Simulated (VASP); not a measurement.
# Honeycomb SnS bilayer, AA': relaxation and electronic structure

How does honeycomb SnS bilayer, AA' behave as a surface?

Method: PBEsol with D3(BJ); plane waves and PAW (S, Sn), in VASP 6.6.1.

Report form: the programs' logs are mostly left out.

## 1. The structure

The cell holds 4 atoms: 2 S and 2 Sn. Cell: a = 3.750 Å, b = 3.750 Å, c = 23.920 Å, α = 90.0°, β = 90.0°, γ = 120.0°. Vacuum lies along c.

Coordinates:

```
S Sn
1.0
     3.75000    0.00000    0.00000
    -1.87500    3.24760    0.00000
     0.00000    0.00000   23.92000
S Sn
2 2
Direct
  0.66667 0.33333 0.37625
  0.33333 0.66667 0.56271
  0.33333 0.66667 0.43729
  0.66667 0.33333 0.62375
```

## 2. Surface relaxation

The sheet's cell relaxes in its plane with the atoms, while the vacuum is kept.

Input file INCAR:

```
SYSTEM = SnS
PREC = Normal
ENCUT = 400
EDIFF = 1E-05
NELM = 120
ISMEAR = -1
SIGMA = 0.05
LREAL = .FALSE.
ALGO = Fast
GGA = PS
IVDW = 12
NBANDS = 16
LORBIT = 11
LWAVE = .FALSE.
LCHARG = .FALSE.
KPAR = 2
IBRION = 2
NSW = 40
ISIF = 3
EDIFFG = -0.02
POTIM = 0.4
IDIPOL = 3
LDIPOL = .TRUE.
DIPOL = 0.5 0.5 0.5
LATTICE_CONSTRAINTS = .TRUE. .TRUE. .FALSE.
```

Input file POSCAR:

```
SnS
1.0
    3.7500000000      0.0000000000      0.0000000000
   -1.8750000000      3.2475952642      0.0000000000
    0.0000000000      0.0000000000     23.9200000000
S Sn
2 2
Direct
    0.6666666667      0.3333333333      0.3762541806
    0.3333333333      0.6666666667      0.5627090301
    0.3333333333      0.6666666667      0.4372909699
    0.6666666667      0.3333333333      0.6237458194
```

Input file KPOINTS:

```
Automatic mesh
0
Gamma
12 12 1
0 0 0
```

PAW data sets: S and Sn (PBE family, release 64).

Run with:

```sh
mpirun -np 2 vasp_std
```

The job ended after 6.5 min (2 MPI ranks of Intel Xeon Platinum 8488C (Sapphire Rapids), shared host; peak memory 0.49 GiB).

The steps of the relaxation (22 of 40):

| step | energy less that of the first step (eV) | largest force (eV/Å) | pressure (GPa) | volume (Å³) |
| --- | --- | --- | --- | --- |
| 1 | 0.0000 | 0.7779 | -0.14 | 291.31 |
| 3 | -0.0469 | 0.6223 | 0.67 | 281.29 |
| 5 | -0.1208 | 0.4339 | 0.50 | 271.24 |
| 7 | -0.1293 | 0.6154 | 0.43 | 267.12 |
| 8 | -0.1567 | 0.3531 | 0.30 | 268.05 |
| 10 | -0.1930 | 0.2483 | 0.21 | 271.10 |
| 12 | -0.1940 | 0.5041 | 0.36 | 274.61 |
| 14 | -0.2040 | 0.1256 | -0.11 | 276.06 |
| 16 | -0.2074 | 0.0766 | -0.03 | 273.93 |
| 18 | -0.2095 | 0.1471 | -0.03 | 271.84 |
| 20 | -0.2108 | 0.0406 | 0.12 | 270.40 |
| 21 | -0.2118 | 0.0618 | 0.10 | 271.08 |
| 23 | -0.2125 | 0.0961 | 0.03 | 272.19 |
| 25 | -0.2124 | 0.0832 | 0.08 | 271.88 |
| 27 | -0.2124 | 0.0960 | -0.09 | 273.12 |
| 29 | -0.2128 | 0.0384 | -0.01 | 272.47 |
| 31 | -0.2130 | 0.0446 | 0.00 | 271.87 |
| 33 | -0.2130 | 0.0482 | 0.02 | 271.81 |
| 34 | -0.2132 | 0.0445 | 0.02 | 271.35 |
| 36 | -0.2133 | 0.0474 | 0.02 | 271.15 |
| 38 | -0.2134 | 0.0331 | 0.01 | 271.51 |
| 40 | -0.2135 | 0.0429 | -0.03 | 271.92 |

| cell as run | before | after | change |
| --- | --- | --- | --- |
| a (Å) | 3.750 | 3.623 | -3.4 % |
| b (Å) | 3.750 | 3.623 | -3.4 % |

The atoms that moved most (Å, along periodic axes as changes of fractional coordinates times the final cell, across vacuum about the mean position):

| atom | dx | dy | dz | length |
| --- | --- | --- | --- | --- |
| Sn4 | 0.000 | 0.000 | 0.338 | 0.338 |
| S1 | 0.000 | 0.000 | -0.333 | 0.333 |
| Sn3 | 0.000 | 0.000 | -0.298 | 0.298 |
| S2 | 0.000 | 0.000 | 0.293 | 0.293 |

Final coordinates:

```xyz
4
Lattice="3.6231 0.0000 0.0000 -1.8115 3.1377 0.0000 0.0000 0.0000 23.9200" Properties=species:S:1:pos:R:3
S     1.8115    1.0459    8.6667
S     0.0000    2.0918   13.7532
Sn    0.0000    2.0918   10.1622
Sn    1.8115    1.0459   15.2579
```

The run used up its steps with a largest force of 0.04 eV/Å at its last finished step, so it is continued.

## 3. Going on with the relaxation

The relaxation goes on from its last finished geometry.

Changes to INCAR since step 2:

```diff
@@ -16,3 +16,3 @@
 KPAR = 2
-IBRION = 2
+IBRION = 1
 NSW = 40
@@ -20,3 +20,3 @@
 EDIFFG = -0.02
-POTIM = 0.4
+POTIM = 0.3
 IDIPOL = 3
```

Input file POSCAR:

```
SnS
1.0
    3.6230604330      0.0000000000      0.0000000000
   -1.8115302165      3.1376623744      0.0000000000
    0.0000000000      0.0000000000     23.9200000000
S Sn
2 2
Direct
    0.6666666667      0.3333333333      0.3623221806
    0.3333333333      0.6666666667      0.5749655090
    0.3333333333      0.6666666667      0.4248419629
    0.6666666667      0.3333333333      0.6378703474
```

KPOINTS is that of step 2.

Run with:

```sh
mpirun -np 2 vasp_std
```

Wall time 32 s (2 MPI ranks); peak memory 0.44 GiB; 61 s of CPU time.

The gap is read on the k-mesh alone, so it is an upper bound where the band edges lie off the mesh. The PAW data sets were made with PBE, which is usual practice but a small mismatch for other functionals. The data set Sn keeps the semicore shell frozen, which is cheaper and a little less accurate. The run keeps the 6 symmetry operations of its start, so it cannot find a distortion of lower symmetry.

Little changed from the start: no atom moved by 0.005 Å and no cell edge by 0.1 %.

This step gave:

| Property | Result |
| --- | --- |
| electronic cycles | 21 |
| electrons | 20 |
| free energy (TOTEN) | -19.17 eV |
| Fermi energy | -1.475 eV |
| metallic | no |
| dipole moment | 0, 0, -0.1052 e·Å |
| gap on the k-mesh | 1.220 eV |
| least direct gap on the k-mesh | 1.674 eV |

The run ended after 2 ionic steps, 0.000 eV below its first step, once forces and stress met EDIFFG = -0.02.

VASP counts the dipole in electrons times Å, so a positive number points the physical dipole along −c.

## 4. Potential and states of the slab

A static run writes the electrostatic potential without exchange and correlation (LVHAR), which is flat in the vacuum and gives the level to count from. The dipole correction cancels the field that unlike faces would set up across the vacuum.

Input file INCAR:

```
SYSTEM = SnS
PREC = Normal
ENCUT = 340
EDIFF = 1E-06
NELM = 120
ISMEAR = -1
SIGMA = 0.05
LREAL = .FALSE.
ALGO = Fast
GGA = PS
IVDW = 12
NBANDS = 24
LORBIT = 11
LWAVE = .FALSE.
LCHARG = .TRUE.
IDIPOL = 3
LDIPOL = .TRUE.
DIPOL = 0.5 0.5 0.5
LVHAR = .TRUE.
LVACPOTAV = .TRUE.
LELF = .TRUE.
NEDOS = 1500
```

Input file POSCAR:

```
SnS
1.0
    3.6216703166      0.0000000000      0.0000000000
   -1.8108351583      3.1364584983      0.0000000000
    0.0000000000      0.0000000000     23.9200000000
S Sn
2 2
Direct
    0.6666666667      0.3333333333      0.3623155210
    0.3333333333      0.6666666667      0.5750120978
    0.3333333333      0.6666666667      0.4248299032
    0.6666666667      0.3333333333      0.6378424778
```

KPOINTS is that of step 3.

Run with:

```sh
mpirun -np 2 vasp_std
```

Run time: 37 s. Hardware: 2 MPI ranks; peak memory 0.35 GiB.

Numbers from this step:

```yaml
electronic_cycles: 24
dipole_moment: 0, 0, -0.1053 e·Å
vacuum_levels: 2.634, 4.311 eV
ionisation_potentials_of_the_upper_and_lower_face: 4.761, 6.438 eV
electron_affinities_of_the_upper_and_lower_face: 3.541, 5.218 eV
least_direct_gap_on_the_k_mesh: 1.673 eV
```

The density of states has structure finer than the step of the table below, so its rows give means over 0.5 eV, whole bins alone (the curve runs from -12.0 to 9.16 eV). Peaks (eV: height): total -1.30: 6.43, 7.43: 5.70, 7.79: 5.80, 8.88: 6.72; S s -11.69: 1.55, -6.71: 0.402, -5.84: 0.453; S p -3.10: 1.69, -2.38: 1.93, -1.59: 1.72, -1.30: 1.97; Sn s -6.71: 1.82, -6.28: 1.48, -5.84: 1.66, -1.30: 0.792; Sn p 4.33: 1.64, 4.76: 1.84, 5.05: 2.06, 5.77: 1.56.

Means over bins of 0.072 eV. Density of states against energy, zero at the valence-band top; means over each step; values in states/eV/cell:

| energy (eV) | total | S s | S p | Sn s | Sn p | Sn d |
| --- | --- | --- | --- | --- | --- | --- |
| -11.5 | 1.38 | 0.871 | 0.00883 | 0.0327 | 0.0801 | 0.0228 |
| -11.0 | 0.00680 | 0.00441 | 3.4e-5 | 4.1e-5 | 3.8e-4 | 1.1e-4 |
| -10.5 | 0 | 0 | 0 | 0 | 0 | 0 |
| -10.0 | 0 | 0 | 0 | 0 | 0 | 0 |
| -9.5 | 0 | 0 | 0 | 0 | 0 | 0 |
| -9.0 | 0 | 0 | 0 | 0 | 0 | 0 |
| -8.5 | 0 | 0 | 0 | 0 | 0 | 0 |
| -8.0 | 0 | 0 | 0 | 0 | 0 | 0 |
| -7.5 | 0.114 | 0.00194 | 0.0169 | 0.0584 | 0.00597 | 7.2e-4 |
| -7.0 | 2.50 | 0.135 | 0.321 | 1.29 | 0.0875 | 0.0150 |
| -6.5 | 2.58 | 0.190 | 0.305 | 1.33 | 0.0737 | 0.0163 |
| -6.0 | 2.58 | 0.260 | 0.275 | 1.31 | 0.0551 | 0.0189 |
| -5.5 | 0.240 | 0.0333 | 0.0206 | 0.119 | 0.00264 | 0.00180 |
| -5.0 | 6.0e-4 | 0 | 1.7e-4 | 0 | 1.6e-4 | 4.4e-6 |
| -4.5 | 0.248 | 0.00105 | 0.0726 | 0.00373 | 0.0610 | 0.00602 |
| -4.0 | 2.39 | 0.0418 | 0.700 | 0.0793 | 0.553 | 0.0403 |
| -3.5 | 1.83 | 0.0187 | 0.605 | 0.0293 | 0.385 | 0.0471 |
| -3.0 | 3.58 | 0.0587 | 1.16 | 0.0993 | 0.773 | 0.0817 |
| -2.5 | 3.19 | 0.0261 | 1.25 | 0.0364 | 0.569 | 0.105 |
| -2.0 | 2.04 | 0.00626 | 0.869 | 0.0277 | 0.326 | 0.0723 |
| -1.5 | 4.51 | 0.00602 | 1.52 | 0.416 | 0.842 | 0.0810 |
| -1.0 | 2.04 | 0.00376 | 0.751 | 0.167 | 0.351 | 0.0460 |
| -0.5 | 2.15 | 0.0151 | 0.627 | 0.345 | 0.435 | 0.0231 |
| 0.0 | 2.06 | 0.0133 | 0.679 | 0.222 | 0.408 | 0.0163 |
| 0.5 | 0.00674 | 3.1e-5 | 0.00230 | 6.5e-4 | 0.00130 | 3.9e-5 |
| 1.0 | 0.148 | 0.00183 | 0.0261 | 0.00453 | 0.0331 | 0.00987 |
| 1.5 | 1.84 | 0.0201 | 0.339 | 0.0747 | 0.415 | 0.117 |
| 2.0 | 1.78 | 0.0244 | 0.308 | 0.108 | 0.435 | 0.0997 |
| 2.5 | 2.29 | 0.0385 | 0.406 | 0.153 | 0.551 | 0.117 |
| 3.0 | 1.59 | 0.0335 | 0.224 | 0.124 | 0.434 | 0.0619 |
| 3.5 | 2.72 | 0.0533 | 0.320 | 0.148 | 0.806 | 0.126 |
| 4.0 | 2.76 | 0.0646 | 0.323 | 0.0641 | 0.874 | 0.118 |
| 4.5 | 4.06 | 0.0698 | 0.410 | 0.0686 | 1.53 | 0.148 |
| 5.0 | 4.03 | 0.0649 | 0.408 | 0.0507 | 1.66 | 0.111 |
| 5.5 | 3.29 | 0.0420 | 0.304 | 0.0301 | 1.23 | 0.0942 |
| 6.0 | 2.94 | 0.00808 | 0.159 | 0.0167 | 0.612 | 0.163 |
| 6.5 | 2.15 | 0.00607 | 0.0442 | 0.00266 | 0.110 | 0.143 |
| 7.0 | 3.13 | 0.0124 | 0.0903 | 0.00935 | 0.166 | 0.254 |
| 7.5 | 4.89 | 0.0321 | 0.193 | 0.0150 | 0.260 | 0.468 |
| 8.0 | 4.49 | 0.0266 | 0.171 | 0.0146 | 0.186 | 0.364 |
| 8.5 | 4.24 | 0.0239 | 0.160 | 0.0172 | 0.173 | 0.361 |

The planar average of the electrostatic potential oscillates, so the rows of the table below give means over windows of 1 Å about each position, cut where the curve ends. Its maxima inside the range that stand out by 2 % of the span (Å: eV): 2.9: 5.79, 9.4: -6.25, 12.2: 4.36, 14.5: -6.91. Its minima: 8.7: -10.2, 10.1: -9.20, 13.8: -10.9, 15.2: -9.91.

Zero at the Fermi level. Table of planar average of the electrostatic potential by height; means over each step:

| height (Å) | planar average of the electrostatic potential (eV) |
| --- | --- |
| 0 | 5.51 |
| 1 | 5.79 |
| 2 | 5.79 |
| 3 | 5.79 |
| 4 | 5.79 |
| 5 | 5.79 |
| 6 | 5.77 |
| 7 | 5.46 |
| 8 | -0.641 |
| 9 | -8.38 |
| 10 | -8.35 |
| 11 | -1.98 |
| 12 | 4.07 |
| 13 | -0.295 |
| 14 | -9.26 |
| 15 | -8.91 |
| 16 | -3.72 |
| 17 | 3.36 |
| 18 | 4.05 |
| 19 | 4.11 |
| 20 | 4.11 |
| 21 | 4.11 |
| 22 | 4.11 |
| 23 | 4.11 |

Density of states in the PAW spheres, an atom over height of the layer and energy from the Fermi level.

Ten even steps from '_' (0.00 states/eV) to '@' (1.63 states/eV), each cell a mean:
```
________
________
________
====..__
--==____
::..____
--..**##
==::----
::..::..
==::--..
----::..
------::
____--::
____==--
________
________
________
__..____
--%%____
..**__..
____--@@
____..++
```
Columns: height of the layer (Å) from 8.7 to 15.3 (not evenly spaced); rows upwards: energy from the Fermi level (eV) from -7.9 to 0.5.

Electrostatic potential energy in the ca plane at fractional y = 0.333, with atoms of S and Sn within 0.2 Å of it. With pseudopotentials it is smooth inside the atoms' cores, unlike the true potential.

Ten even steps from '0' (-36 eV) to '9' (4 eV), each cell a mean:
```
99999999999999999986678888999999998863336899
99999999999999999840016889999999998620013689
99999999999999999810003899999999998510002589
99999999999999999820004899999999998520002589
99999999999999999963147888999999998742124799
99999999999999999998888777899999988875567899
99999999999999999999987656799999988888888999
99999999999999999999987545799999887888889999
99999999999999999999888666899999988887778999
```
Columns run along c (16.0 Å, from fractional 0.06 to 0.73 of the cell; values clipped at the 3rd and 97th percentile), rows up along a (3.6 Å). Atoms in or near the plane, at fractional coordinates: S at (0.36, 0.67), Sn at (0.64, 0.67).

ELF in the ca plane at fractional y = 0.333, with atoms of S and Sn within 0.2 Å of it. It is the smooth field of the valence electrons, not physical close to the nuclei.

Ten even steps from '0' (0.00) to '9' (0.98), each cell a mean:
```
00000000000000135788887543431001234556789998
00000000000000257898778631110000012357899999
00000000000000457997457631000000001367899999
00000000000000367998567631000000001367899999
00000000000001336888887632221000123457899999
00000000000000112467776555653002456655677765
00000000000000000112233468884103677754333221
00000000000000000001123478985103677764221110
00000000000000001235555557774002567654455543
```
Columns run along c (16.0 Å, from fractional 0.06 to 0.73 of the cell), rows up along a (3.6 Å). Atoms in or near the plane, at fractional coordinates: S at (0.36, 0.67), Sn at (0.64, 0.67).

Valence density in the ca plane at fractional y = 0.333, with atoms of S and Sn within 0.2 Å of it. It is the smooth field of the valence electrons, not physical close to the nuclei.

Ten steps, logarithmic in the rise over the least value, from '0' (-0.1 e/Å³) to '9' (1.0 e/Å³), each cell a mean:
```
44444444444444445678988766554444566777777654
44444444444444445799999765544444556666567765
44444444444444446899799765544444455664057765
44444444444444446899999765544444456665467765
44444444444444445789998765554444556776677654
44444444444444444567887766654445667777666554
44444444444444444455666666655445677776655544
44444444444444444455566666655455678776655444
44444444444444444556777666655445677776665544
```
Columns run along c (16.0 Å, from fractional 0.06 to 0.73 of the cell), rows up along a (3.6 Å). Atoms in or near the plane, at fractional coordinates: S at (0.36, 0.67), Sn at (0.64, 0.67).

The map of layer states is cut here 0.5 eV above the Fermi level, so it leaves out the states above that.

The vacuum level lies 4.76 eV above the highest filled level at the upper face; the two faces differ by 1.68 eV, the step that the slab's dipole of -0.105 e·Å makes.

VASP counts the dipole in electrons times Å, so a positive number points the physical dipole along −c.

The program found no field-free point at its default tolerance, but its printed level agrees with the flat part of the planar average.

## 5. The slab in a field, field -0.1

A field across the slab, with the atoms held, gives the electronic response: the dipole changes linearly with the field, and the energy has a linear term from the slab's own dipole and a quadratic one from its polarisability.

Input file INCAR:

```
SYSTEM = SnS
PREC = Normal
ENCUT = 340
EDIFF = 1E-06
NELM = 120
ISMEAR = -1
SIGMA = 0.05
LREAL = .FALSE.
ALGO = Fast
GGA = PS
IVDW = 12
NBANDS = 16
LORBIT = 11
LWAVE = .FALSE.
LCHARG = .FALSE.
KPAR = 2
IDIPOL = 3
LDIPOL = .TRUE.
DIPOL = 0.5 0.5 0.5
EFIELD = -0.1
LVHAR = .TRUE.
```

POSCAR is that of step 4.

KPOINTS is that of step 4.

Run with:

```sh
mpirun -np 2 vasp_std
```

Elapsed: 22 s, on 2 MPI ranks; peak memory 0.38 GiB.

Numbers from this step:

| Item | Value |
| --- | --- |
| electronic cycles | 22 |
| free energy (TOTEN) | -19.18 eV |
| Fermi energy | -1.452 eV |
| dipole moment | 0, 0, -0.1578 e·Å |
| gap on the k-mesh | 1.280 eV |
| least direct gap on the k-mesh | 1.742 eV |

Zero at the Fermi level. The planar average of the electrostatic potential by height:

| height (Å) | planar average of the electrostatic potential (eV) |
| --- | --- |
| 0.0 | 4.92 |
| 0.5 | 5.03 |
| 1.0 | 5.08 |
| 1.5 | 5.13 |
| 2.0 | 5.18 |
| 2.5 | 5.23 |
| 3.0 | 5.28 |
| 3.5 | 5.33 |
| 4.0 | 5.38 |
| 4.5 | 5.43 |
| 5.0 | 5.48 |
| 5.5 | 5.52 |
| 6.0 | 5.56 |
| 6.5 | 5.58 |
| 7.0 | 5.45 |
| 7.5 | 4.65 |
| 8.0 | 0.477 |
| 8.5 | -9.01 |
| 9.0 | -8.77 |
| 9.5 | -6.56 |
| 10.0 | -9.10 |
| 10.5 | -7.73 |
| 11.0 | -1.93 |
| 11.5 | 3.20 |
| 12.0 | 4.27 |
| 12.5 | 4.06 |
| 13.0 | 1.14 |
| 13.5 | -8.47 |
| 14.0 | -10.1 |
| 14.5 | -6.89 |
| 15.0 | -9.44 |
| 15.5 | -9.03 |
| 16.0 | -3.84 |
| 16.5 | 2.08 |
| 17.0 | 3.58 |
| 17.5 | 4.06 |
| 18.0 | 4.22 |
| 18.5 | 4.30 |
| 19.0 | 4.36 |
| 19.5 | 4.41 |
| 20.0 | 4.46 |
| 20.5 | 4.51 |
| 21.0 | 4.56 |
| 21.5 | 4.61 |
| 22.0 | 4.66 |
| 22.5 | 4.71 |
| 23.0 | 4.76 |
| 23.5 | 4.81 |

Energy at zero smearing: -19.18473 eV.

## 6. The slab in a field, field 0.1

Changes to INCAR since step 5:

```diff
@@ -19,3 +19,3 @@
 DIPOL = 0.5 0.5 0.5
-EFIELD = -0.1
+EFIELD = 0.1
 LVHAR = .TRUE.
```

POSCAR is that of step 5.

KPOINTS is that of step 5.

Run with:

```sh
mpirun -np 2 vasp_std
```

Elapsed: 24 s, on 2 MPI ranks; peak memory 0.39 GiB; 47 s of CPU time.

This step gave:

- free energy (TOTEN): -19.16 eV
- Fermi energy: -1.499 eV
- dipole moment: 0, 0, -0.05256 e·Å
- gap on the k-mesh: 1.158 eV
- least direct gap on the k-mesh: 1.605 eV

The planar average of the electrostatic potential oscillates, so the rows of the table below give means over windows of 1 Å about each position, cut where the curve ends. Its maxima inside the range that stand out by 2 % of the span (Å: eV): 0.4: 6.55, 9.4: -6.20, 12.2: 4.36, 14.5: -6.94, 18.1: 3.91. Its minima: 8.7: -10.2, 10.1: -9.15, 13.8: -11.0, 15.2: -9.94, 23.5: 3.41.

Zero at the Fermi level. Planar average of the electrostatic potential against height; means over each step:

| height (Å) | planar average of the electrostatic potential (eV) |
| --- | --- |
| 0 | 6.05 |
| 1 | 6.50 |
| 2 | 6.40 |
| 3 | 6.30 |
| 4 | 6.20 |
| 5 | 6.10 |
| 6 | 5.98 |
| 7 | 5.58 |
| 8 | -0.581 |
| 9 | -8.34 |
| 10 | -8.31 |
| 11 | -1.94 |
| 12 | 4.08 |
| 13 | -0.316 |
| 14 | -9.29 |
| 15 | -8.94 |
| 16 | -3.75 |
| 17 | 3.28 |
| 18 | 3.90 |
| 19 | 3.86 |
| 20 | 3.76 |
| 21 | 3.66 |
| 22 | 3.56 |
| 23 | 3.46 |

Energy at zero smearing: -19.16369 eV.

## 7. Putting the energies together

This step: slab, PBEsol + D3(BJ); plane waves and PAW (VASP 6.6.1).

No new run; the numbers come from the runs before.

Numbers from this step:

```
polarisability per area of the slab or monolayer : 0.6668 Å
ionisation potential at the upper face           : 4.761 eV
```

VASP counts both for electrons: a positive EFIELD is a field along -c, and a positive dipole, in electrons times A, points along -c. Field, by row:

| EFIELD (eV/Å) | dipole along z (e Å) | energy change (eV) |
| --- | --- | --- |
| -0.1 | -0.1578 | -0.01315 |
| 0 | -0.1053 | 0 |
| 0.1 | -0.05256 | 0.007888 |

The polarisability is the slope of the dipole against the field, as a volume for each unit of area.

## 8. Outcome

```yaml
ionisation_potential_of_the_clean_slab: 4.76 eV
polarisability_per_area_of_the_slab_or_monolayer: 0.667 Å
```

In words: The ionisation potential is 4.76 eV at the upper face and 6.44 eV at the lower. The atom that ends on top (Sn) moved outwards by 0.34 Å, counted from the mean of all atoms. Semilocal band edges put the ionisation potential too low and the gap too small. The slab has a gap, so the level below the vacuum is counted from the highest filled level.

[Lines on the potential files, build, host, timing and source positions are cut from VASP's logs without a mark.]

[Logs are printed without paths, hosts, clocks, repeated set-up lines and the standing remarks that a program may print on its own settings, such as how far it seeks lower states.]

[Hosts, paths, dates, database ids (printed as entryN), source tags and the programs' standing remarks are cut or masked in the printed files.]

[Runs that stopped without an error message from VASP are left out.]

[In band tables of VASP the shares of atoms and orbitals are scaled to a sum of 1 inside the atoms' spheres.]
